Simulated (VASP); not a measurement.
# NaPt (P2_13) in VASP: relaxation of cell and atoms with r2SCAN

Aim: the relaxation of cell and atoms of NaPt with r2SCAN.

All numbers are computed with VASP 6.6.1; they aren't measurements. Logs are shortened: lines on timing, memory, paths and dates and some standing lists are left out, and cuts for length are marked.

### 1 The cell of the first run

The structure is cubic, space group P2_13 (No. 198). Conventional cell: a = 5.096 Å, b = 5.096 Å, c = 5.096 Å, α = 90.00°, β = 90.00°, γ = 90.00°. Na (site symmetry 3) has 7 Pt at 2.56 to 2.87 Å and 6 Na at 3.12 Å within 3.4 Å. Within 3.4 Å of Pt (site symmetry 3) lie 7 Na at 2.56 to 2.87 Å and 6 Pt at 3.15 Å.

### 2 Relaxation of cell and atoms, r2SCAN

POSCAR

```
NaPt
1.0
    5.0964301959      0.0000000000      0.0000000000
    0.0000000000      5.0964301959      0.0000000000
    0.0000000000      0.0000000000      5.0964301959
Na Pt
4 4
Direct
    0.1340000000      0.1340000000      0.1340000000
    0.3660000000      0.8660000000      0.6340000000
    0.6340000000      0.3660000000      0.8660000000
    0.8660000000      0.6340000000      0.3660000000
    0.8445000000      0.8445000000      0.8445000000
    0.6555000000      0.1555000000      0.3445000000
    0.3445000000      0.6555000000      0.1555000000
    0.1555000000      0.3445000000      0.6555000000
```

INCAR.step1

```
PREC = Accurate
ENCUT = 600
ISMEAR = 0
SIGMA = 0.1
LREAL = F
LASPH = T
NELM = 100
GGA = PE
ALGO = Normal
EDIFF = 1E-4
LWAVE = T
LCHARG = F
```

INCAR.step2

```
PREC = Accurate
ENCUT = 600
EDIFF = 1E-6
ISMEAR = 0
SIGMA = 0.1
LREAL = F
LASPH = T
NELM = 100
ALGO = Normal
ISIF = 3
LWAVE = F
LCHARG = F
METAGGA = R2SCAN
LMIXTAU = T
IBRION = 2
NSW = 90
EDIFFG = -0.04
ISTART = 1
```

KPOINTS

```
Automatic mesh
0
Gamma
  4 4 4
```

Potentials or basis: VASP PAW PBE potentials, release 64 (Na_pv, Pt).

On the command line:

```bash
$ cat potpaw_PBE.64/Na_pv/POTCAR potpaw_PBE.64/Pt/POTCAR > POTCAR
$ cp INCAR.step1 INCAR
$ mpirun -np 1 vasp_std > vasp.out
$ cp INCAR.step2 INCAR
$ mpirun -np 1 vasp_std > vasp.out
```

OUTCAR:

```text
PREC = Accurate
   ENCUT = 600
   EDIFF = 1E-6
   ISMEAR = 0
   LREAL = F
   LASPH = T
   NELM = 100
   ISIF = 3
   METAGGA = R2SCAN
   IBRION = 2
   NSW = 90
   EDIFFG = -0.04
   ISTART = 1

 ion  position               nearest neighbor table
   1  0.134  0.134  0.134-   5 2.56   6 2.67   7 2.67   8 2.67   7 2.87   6 2.87   8 2.87
   2  0.366  0.866  0.634-   6 2.56   5 2.67   7 2.67   8 2.67   8 2.87   7 2.87   5 2.87
   3  0.634  0.366  0.866-   7 2.56   6 2.67   5 2.67   8 2.67   5 2.87   6 2.87   8 2.87
   4  0.866  0.634  0.366-   8 2.56   6 2.67   7 2.67   5 2.67   6 2.87   5 2.87   7 2.87
   5  0.844  0.844  0.844-   1 2.56   2 2.67   3 2.67   4 2.67   3 2.87   2 2.87   4 2.87   6 3.15
                             7 3.15   8 3.15   6 3.15   8 3.15   7 3.15
   6  0.656  0.156  0.344-   2 2.56   1 2.67   3 2.67   4 2.67   4 2.87   3 2.87   1 2.87   8 3.15
                             5 3.15   5 3.15   7 3.15   7 3.15   8 3.15
   7  0.344  0.656  0.156-   3 2.56   2 2.67   1 2.67   4 2.67   1 2.87   2 2.87   4 2.87   8 3.15
                             5 3.15   8 3.15   6 3.15   6 3.15   5 3.15
   8  0.156  0.344  0.656-   4 2.56   2 2.67   3 2.67   1 2.67   2 2.87   1 2.87   3 2.87   7 3.15
                             5 3.15   7 3.15   5 3.15   6 3.15   6 3.15

  LATTYP: Found a simple cubic cell.
 ALAT       =     5.0964301959

  Lattice vectors:

 A1 = (   5.0964301959,   0.0000000000,   0.0000000000)
 A2 = (   0.0000000000,   5.0964301959,   0.0000000000)
 A3 = (   0.0000000000,   0.0000000000,   5.0964301959)

Analysis of symmetry for initial positions (statically):
=====================================================================
 Subroutine PRICEL returns:
 Original cell was already a primitive cell.

 Routine SETGRP: Setting up the symmetry group for a
 simple cubic supercell.

 Subroutine GETGRP returns: Found 12 space group operations
 (whereof  3 operations were pure point group operations)
 out of a pool of 48 trial point group operations.

The static configuration has the point symmetry C_3 .
 The point group associated with its full space group is T   .

Analysis of symmetry for dynamics (positions and initial velocities):
=====================================================================
 Subroutine PRICEL returns:
 Original cell was already a primitive cell.

 Routine SETGRP: Setting up the symmetry group for a
 simple cubic supercell.

 Subroutine GETGRP returns: Found 12 space group operations
 (whereof  3 operations were pure point group operations)
 out of a pool of 48 trial point group operations.

The dynamic configuration has the point symmetry C_3 .
[... 104 lines left out ...]
   ISIF   =      3    stress and relaxation
   ISYM   =      2    0-nonsym 1-usesym 2-fastsym
   POTIM  = 0.5000    time-step for ionic-motion
   TEBEG  =    0.0;   TEEND  =   0.0 temperature during run
   PSTRESS=    0.0 pullay stress
   NELECT =      68.0000    total number of electrons
   NUPDOWN=      -1.0000    fix difference up-down
   EMIN   =  10.00;   EMAX   =-10.00  energy-range for DOS
   EFERMI =   0.00;   METHOD = LEGACY
   ISMEAR =     0;   SIGMA  =   0.10  broadening in eV -4-tet -1-fermi 0-gaus
   EFERMI_NEDOS =   21; number of points for ismear=-14 and -15
   IALGO  =     38    algorithm
   IMIX   =      4    mixing-type and parameters
     AMIX     =   0.40;   BMIX     =  1.00
     AMIX_MAG =   1.60;   BMIX_MAG =  1.00
  volume/ion in A,a.u.               =      16.55       111.66
  Fermi-wavevector in a.u.,A,eV,Ry     =   1.311128  2.477672 23.389181  1.719056
  Thomas-Fermi vector in A             =   2.441611
   LORBIT       =      0    0 simple, 1 ext, 2 COOP (PROOUT), +10 PAW based schemes
   METAGGA = R2SCAN    functional components
   LHFCALC =     F    Hartree Fock is set to
   AEXX    =    0.0000 exact exchange contribution
   IVDW    =     0    specifies the selected vdW correction
   LEPSILON=     F    determine dielectric tensor
   LRPA    =     F    only Hartree local field effects (RPA)
 conjugate gradient relaxation of ions
 non-spin polarized calculation
 Gauss-broadening in eV      SIGMA  =   0.10
  energy-cutoff  :      600.00
  volume of cell :      132.37
 maximum number of plane-waves:      4468
 NGX is ok and might be reduce to    42
   NGX = 21   NGY = 21   NGZ = 21

--------------------------------------- Ionic step        1  -------------------------------------------

 number of electron      67.9999995 magnetization

 Free energy of the ion-electron system (eV)
  ---------------------------------------------------
  ext. energy  EPLUGINS =         0.00000000
  ---------------------------------------------------
  free energy    TOTEN  =      -217.77215115 eV

  energy without entropy =     -217.73139354  energy(sigma->0) =     -217.75177234

------------------------ aborting loop because EDIFF is reached ----------------------------------------

  FORCE on cell =-STRESS in cart. coord.  units (eV):
  Direction    XX          YY          ZZ          XY          YZ          ZX
  --------------------------------------------------------------------------------------
  -------------------------------------------------------------------------------------
  Total        4.9831482      4.9831482      4.9831482      0.0000000      0.0000000      0.0000000
  in kB       60.3137243     60.3137243     60.3137243      0.0000000      0.0000000      0.0000000
  external PRESSURE =      60.3137243 kB  Pullay stress =       0.0000000 kB
[... 107 lines left out ...]
  FREE ENERGIE OF THE ION-ELECTRON SYSTEM (eV)
  ---------------------------------------------------
  free  energy   TOTEN  =      -218.2512904404 eV

  energy  without entropy=     -218.2112618656  energy(sigma->0) =     -218.23127615

[... ionic steps 4 to 8 ...]

--------------------------------------- Ionic step        9  -------------------------------------------

 number of electron      67.9999990 magnetization

------------------------ aborting loop because EDIFF is reached ----------------------------------------
[... 79 lines left out ...]
--------------------------------------- Ionic step       11  -------------------------------------------

 number of electron      67.9999992 magnetization

 Free energy of the ion-electron system (eV)
  ---------------------------------------------------
  ext. energy  EPLUGINS =         0.00000000
  ---------------------------------------------------
  free energy    TOTEN  =      -218.49712255 eV

  energy without entropy =     -218.45896647  energy(sigma->0) =     -218.47804451

 E-fermi :   4.2963     XC(G=0): -11.3357

 val. band max:        4.2938054970   @ k =   0.5000   0.5000   0.2500
 cond. band min:       4.5092893901   @ k =   0.5000   0.5000   0.5000
 fundamental gap:      0.2154838931
 Fermi energy:         4.2962544814

 k-point     1 :       0.0000    0.0000    0.0000
  band No.  band energies     occupation
      1     -19.2764      2.00000
      2     -19.2764      2.00000
      3     -19.2764      2.00000
      4     -19.2594      2.00000
      5     -19.2594      2.00000
      6     -19.2594      2.00000
[... 497 lines left out ...]
  FREE ENERGIE OF THE ION-ELECTRON SYSTEM (eV)
  ---------------------------------------------------
  free  energy   TOTEN  =      -218.4971225465 eV

  energy  without entropy=     -218.4589664683  energy(sigma->0) =     -218.47804451

 reached required accuracy - stopping structural energy minimisation
```

Run time: 57 min. Hardware: 1 thread of Intel Xeon 8259CL, shared host; peak memory 0.33 GiB.

Results:

```yaml
Free_energy: -218.4971 eV
Relaxed_volume: 17.65 Å³/atom
Relaxed_cell: a = 5.208 Å, b = 5.208 Å, c = 5.208 Å, α = 90.00°, β = 90.00°, γ = 90.00°
Space_group_after_relaxing_to_0.1_Å: P2_13 (No. 198)
Energy_gained_by_relaxing: 90.6 meV/atom
Ionic_steps: 11
Pressure_after_relaxing: 0.0 GPa
Largest_force_after_relaxing: 0.022 eV/Å
Band_gap_on_the_k_mesh: zero (bands 34 and 35 overlap by 0.91 eV)
```

Forces in eV/Å, atoms in the order of the input:
```
Na  -0.004 -0.004 -0.004
Na   0.004  0.004 -0.004
Na  -0.004  0.004  0.004
Na   0.004 -0.004  0.004
Pt  -0.013 -0.013 -0.013
Pt   0.013  0.013 -0.013
Pt  -0.013  0.013  0.013
Pt   0.013 -0.013  0.013
```

The path:
```csv
step,energy change (eV),largest force (eV/Å),pressure (GPa),volume (Å³)
1,0.0000,1.1331,6.03,132.37
2,-0.4670,0.6388,-1.34,144.67
3,-0.4791,0.5776,-2.32,147.21
4,-0.6391,0.4524,-1.34,144.10
5,-0.7171,0.1830,0.21,140.75
6,-0.7186,0.1193,0.50,140.20
7,-0.7186,0.1358,0.42,140.34
8,-0.7243,0.0571,0.01,141.23
9,-0.7244,0.0457,-0.10,141.47
10,-0.7244,0.0479,-0.07,141.43
11,-0.7250,0.0223,0.01,141.23
```

Final structure:
```yaml
crystal:
  lattice:
    - [5.20760, 0.00000, 0.00000]
    - [0.00000, 5.20760, 0.00000]
    - [0.00000, 0.00000, 5.20760]
  atoms:
    - { symbol: Na, position: [0.15298, 0.15298, 0.15298] }
    - { symbol: Na, position: [0.34702, 0.84702, 0.65298] }
    - { symbol: Na, position: [0.65298, 0.34702, 0.84702] }
    - { symbol: Na, position: [0.84702, 0.65298, 0.34702] }
    - { symbol: Pt, position: [0.85712, 0.85712, 0.85712] }
    - { symbol: Pt, position: [0.64288, 0.14288, 0.35712] }
    - { symbol: Pt, position: [0.35712, 0.64288, 0.14288] }
    - { symbol: Pt, position: [0.14288, 0.35712, 0.64288] }
```

Levels at points of the mesh, in eV from the Fermi level:
| k point | band 30 | band 31 | band 32 | band 33 | band 34 | band 35 | band 36 | band 37 | band 38 | band 39 |
| --- | --- | --- | --- | --- | --- | --- | --- | --- | --- | --- |
| (0.00, 0.00, 0.00) | -0.88 | -0.88 | -0.28 | -0.28 | 0.79 | 0.79 | 0.79 | 3.67 | 3.67 | 3.67 |
| (0.50, 0.00, 0.00) | -0.88 | -0.60 | -0.60 | -0.06 | -0.06 | 2.34 | 2.34 | 2.92 | 2.92 | 3.85 |
| (0.50, 0.50, 0.00) | -0.89 | -0.80 | -0.80 | -0.30 | -0.30 | -0.11 | -0.11 | 4.11 | 4.11 | 5.64 |
| (0.50, 0.50, 0.50) | -0.70 | -0.70 | -0.70 | 0.21 | 0.21 | 0.21 | 0.21 | 2.15 | 2.15 | 2.15 |

Caveat: the PAW data sets were made with another functional, which shifts forces and pressure a little; spin-orbit coupling is left out, which moves the levels of the heavy elements.

The gap in the log of VASP goes by the Fermi energy; the results here count the filled bands.